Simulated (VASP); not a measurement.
Level of theory: HSE06 screened hybrid, VASP's PBE PAW potentials (set 64) (plane waves; VASP).

A VASP calculation is set up with these files.

### INCAR
```
# general
SYSTEM  =Al35GaN36
PREC    =Normal
ENCUT   =400
LREAL   =Auto
LASPH   =.TRUE.
ISYM    =0
NELECT  =287.0

# electronic loop
EDIFF   =1E-5
NELM    =50
NELMIN  =4
ALGO    =Normal
LMAXMIX =4

# smearing
ISMEAR  =0
SIGMA   =0.05

# functional
GGA     =PE
LHFCALC =.TRUE.
AEXX    =0.25
HFSCREEN=0.2
PRECFOCK=Fast

# spin
ISPIN   =2
MAGMOM  =72*0.0139
NUPDOWN =1

# ions
ISIF    =0

# output
LWAVE   =.FALSE.
LCHARG  =.FALSE.
LORBIT  =10
```

KPOINTS:
```
Automatic mesh
0
Gamma
1 1 1
0 0 0
```

POSCAR:
```
Al35GaN36
1
    4.6932676572    -8.1289780182     0.0000000000
    4.6932676572     8.1289780182     0.0000000000
    0.0000000000     0.0000000000    10.0192026154
Al N Ga
35 36 1
Direct
  0.2219644732   0.1107484207   0.2491597129
  0.1106374042   0.2214184738   0.9992549982
  0.2219137516   0.1106108047   0.7491208421
  0.1095999268   0.2205696683   0.4991194006
  0.2212294104   0.4439825101   0.2474019213
  0.1106107298   0.5557289900   0.9991036328
  0.2202995737   0.4432644891   0.7511113406
  0.1095252441   0.5551545585   0.4993638788
  0.2220782055   0.7775898167   0.2492303916
  0.1110346315   0.8887597679   0.9993988999
  0.2220859725   0.7775329773   0.7491948353
  0.1108152498   0.8883483037   0.4992981445
  0.5555981357   0.1109533772   0.2494119508
  0.4441686118   0.2215350733   0.9993705959
  0.5554189023   0.1107174203   0.7493376632
  0.4440006912   0.2205501865   0.4992228850
  0.5555660344   0.4438970202   0.2477371831
  0.4443328543   0.5553485788   0.9990956891
  0.5558877289   0.4431615701   0.7509866168
  0.5557224406   0.7780129708   0.2476454474
  0.4442051957   0.8891394143   0.9994992487
  0.5559686505   0.7788155906   0.7510899299
  0.4442131069   0.8894135257   0.4992056637
  0.8886727945   0.1108524076   0.2492574556
  0.7777367032   0.2222029161   0.9993453028
  0.8886613239   0.1109675317   0.7491785547
  0.7774748778   0.2218305684   0.4991076367
  0.8886805214   0.4444314752   0.2493596442
  0.7781236448   0.5556728066   0.9995343013
  0.8885175558   0.4440826224   0.7492914530
  0.7782719816   0.5551868012   0.4993808862
  0.8890040719   0.7778375181   0.2493894335
  0.7782211034   0.8891185222   0.9992409898
  0.8885471919   0.7773889432   0.7493638659
  0.7783641815   0.8893632118   0.4993951640
  0.2218487808   0.1105753149   0.4414948279
  0.1106591932   0.2213784324   0.1909526774
  0.2221023077   0.1108301834   0.9411819530
  0.1108965095   0.2218972718   0.6913219145
  0.2142225549   0.4402490513   0.4386858452
  0.1105506677   0.5558064287   0.1907981240
  0.2213457982   0.4438997426   0.9427643359
  0.1108142042   0.5551820834   0.6915077356
  0.2219654181   0.7772928799   0.4415429172
  0.1110904438   0.8887281231   0.1914704090
  0.2222141246   0.7778414516   0.9412040861
  0.1106942604   0.8883657120   0.6914027122
  0.5553042156   0.1106211877   0.4413732513
  0.4440304858   0.2214158687   0.1911138751
  0.5555959463   0.1110100693   0.9413109109
  0.4441565452   0.2216964148   0.6913676067
  0.5584792200   0.4403107264   0.4389886470
  0.4441160514   0.5552274420   0.1911942198
  0.5558024236   0.4439228613   0.9426446079
  0.4439795282   0.5550042916   0.6998050263
  0.5586748829   0.7840752156   0.4389266564
  0.4440970095   0.8889919956   0.1911763262
  0.5557567483   0.7783009611   0.9427302589
  0.4443019873   0.8884470250   0.6913915703
  0.8883643937   0.1104877217   0.4413431588
  0.7777646972   0.2222343127   0.1914694836
  0.8887075206   0.1110562239   0.9411436037
  0.7775703967   0.2219834342   0.6914110008
  0.8883186787   0.4441163069   0.4414065796
  0.7781074530   0.5558552486   0.1912364654
  0.8886317631   0.4443239759   0.9411889445
  0.7773084761   0.5551778531   0.6914684623
  0.8885379881   0.7773599982   0.4416754865
  0.7783178627   0.8889925578   0.1909630891
  0.8888598075   0.7776666008   0.9413428464
  0.7773987749   0.8885297929   0.6915547877
  0.4435770030   0.5546284059   0.5004580367
```

POTCAR, in this order: Al N Ga (PBE.64 set). Program: vasp_gam. Read from the step before: WAVECAR.

The resulting files:

File OSZICAR:
```
       N       E                     dE             d eps       ncg     rms          rms(c)
DAV:   1    -0.628935598711E+03   -0.62894E+03   -0.17859E+01   876   0.866E+00    0.488E+01
DAV:   2    -0.629053800772E+03   -0.11820E+00   -0.39474E-01   904   0.143E+00    0.341E+01
DAV:   3    -0.629036116748E+03    0.17684E-01   -0.71728E-03   816   0.233E-01    0.208E+01
DAV:   4    -0.629028517585E+03    0.75992E-02   -0.28743E-03   808   0.111E-01    0.123E+01
DAV:   5    -0.629026139946E+03    0.23776E-02   -0.91457E-04   814   0.620E-02    0.720E+00
DAV:   6    -0.629025351700E+03    0.78825E-03   -0.22968E-04   819   0.383E-02    0.416E+00
DAV:   7    -0.629025087403E+03    0.26430E-03   -0.77474E-05   819   0.238E-02    0.239E+00
DAV:   8    -0.629025007336E+03    0.80067E-04   -0.22017E-05   534   0.139E-02    0.140E+00
DAV:   9    -0.629024983103E+03    0.24234E-04   -0.13958E-05   430   0.110E-02    0.802E-01
DAV:  10    -0.629024978941E+03    0.41615E-05   -0.47460E-06   440   0.597E-03
   1 F= -.62902498E+03 E0= -.62902498E+03  d E =-.130848E-11  mag=     1.0000
```

**OUTCAR**
```
------------------------ aborting loop because EDIFF is reached ----------------------------------------
  volume of cell :      764.49
      direct lattice vectors                 reciprocal lattice vectors
     4.693267657 -8.128978018  0.000000000     0.106535582 -0.061508347  0.000000000
     4.693267657  8.128978018  0.000000000     0.106535582  0.061508347  0.000000000
     0.000000000  0.000000000 10.019202615     0.000000000  0.000000000  0.099808342
  FREE ENERGIE OF THE ION-ELECTRON SYSTEM (eV)
  ---------------------------------------------------
  free  energy   TOTEN  =      -629.0249789412 eV

  energy  without entropy=     -629.0249789412  energy(sigma->0) =     -629.02497894

  exchange ACFDT corr.  =         0.00000000  see jH, gK, PRB 81, 115126

 total charge

# of ion       s       p       d       tot
------------------------------------------
    1        0.410   0.445   0.000   0.855
    2        0.411   0.446   0.000   0.857
    3        0.410   0.445   0.000   0.855
    4        0.412   0.448   0.000   0.860
    5        0.411   0.446   0.000   0.857
    6        0.411   0.446   0.000   0.857
    7        0.411   0.448   0.000   0.859
    8        0.412   0.448   0.000   0.860
    9        0.410   0.445   0.000   0.855
   10        0.410   0.445   0.000   0.855
   11        0.410   0.445   0.000   0.855
   12        0.411   0.445   0.000   0.855
   13        0.410   0.445   0.000   0.855
   14        0.411   0.446   0.000   0.857
   15        0.410   0.445   0.000   0.855
   16        0.412   0.448   0.000   0.860
   17        0.411   0.446   0.000   0.857
   18        0.409   0.443   0.000   0.852
   19        0.411   0.448   0.000   0.859
   20        0.411   0.446   0.000   0.857
   21        0.411   0.446   0.000   0.857
   22        0.411   0.448   0.000   0.859
   23        0.412   0.448   0.000   0.860
   24        0.410   0.445   0.000   0.855
   25        0.410   0.444   0.000   0.854
   26        0.410   0.445   0.000   0.856
   27        0.410   0.444   0.000   0.854
   28        0.410   0.445   0.000   0.855
   29        0.411   0.446   0.000   0.857
   30        0.410   0.445   0.000   0.856
   31        0.412   0.448   0.000   0.860
   32        0.410   0.445   0.000   0.855
   33        0.411   0.446   0.000   0.857
   34        0.410   0.445   0.000   0.855
   35        0.412   0.448   0.000   0.860
   36        1.230   2.586   0.000   3.816
   37        1.230   2.588   0.000   3.818
   38        1.230   2.587   0.000   3.816
   39        1.229   2.586   0.000   3.816
   40        1.231   2.563   0.000   3.794
   41        1.230   2.588   0.000   3.818
   42        1.230   2.588   0.000   3.818
   43        1.229   2.586   0.000   3.816
   44        1.230   2.586   0.000   3.816
   45        1.230   2.588   0.000   3.818
   46        1.230   2.587   0.000   3.817
   47        1.230   2.586   0.000   3.816
   48        1.230   2.593   0.000   3.822
   49        1.230   2.588   0.000   3.818
   50        1.230   2.588   0.000   3.818
   51        1.230   2.586   0.000   3.816
   52        1.231   2.564   0.000   3.795
   53        1.229   2.588   0.000   3.816
   54        1.230   2.588   0.000   3.819
   55        1.233   2.559   0.000   3.792
   56        1.231   2.564   0.000   3.794
   57        1.230   2.588   0.000   3.818
   58        1.230   2.588   0.000   3.819
   59        1.229   2.587   0.000   3.816
   60        1.230   2.592   0.000   3.822
   61        1.229   2.587   0.000   3.816
   62        1.230   2.588   0.000   3.817
   63        1.230   2.587   0.000   3.816
   64        1.230   2.592   0.000   3.822
   65        1.230   2.588   0.000   3.818
   66        1.230   2.588   0.000   3.818
   67        1.230   2.587   0.000   3.816
   68        1.230   2.586   0.000   3.816
   69        1.230   2.588   0.000   3.818
   70        1.230   2.587   0.000   3.817
   71        1.229   2.586   0.000   3.816
   72        1.017   1.448   0.404   2.869
--------------------------------------------------
tot         59.665 110.117   0.404 170.186

 magnetization (x)

# of ion       s       p       d       tot
------------------------------------------
    1       -0.001  -0.001   0.000  -0.002
    2       -0.001  -0.001   0.000  -0.002
    3       -0.001  -0.001   0.000  -0.002
    4       -0.001  -0.001   0.000  -0.002
    5       -0.001  -0.001   0.000  -0.002
    6       -0.001  -0.001   0.000  -0.002
    7       -0.001  -0.001   0.000  -0.002
    8       -0.001  -0.001   0.000  -0.002
    9       -0.001  -0.001   0.000  -0.002
   10       -0.001  -0.001   0.000  -0.002
   11       -0.001  -0.001   0.000  -0.002
   12       -0.001  -0.001   0.000  -0.002
   13       -0.001  -0.001   0.000  -0.002
...
```
(Selected blocks of OUTCAR.)

The cell is charged, with a uniform compensating background. The supercell is sampled at Γ alone, which is coarse: total energies, pressure and levels can be off, energies of defects by several tenths of an eV.

The cell is a supercell with a defect, built from AlN (wurtzite): Ga_Al, charge +1. Ga has the same valence as Al, and the missing electron leaves a valence-band hole spread over the nitrogen atoms of the whole cell, not a charge state localised at Ga. The cell's shape comes from a PBE relaxation.
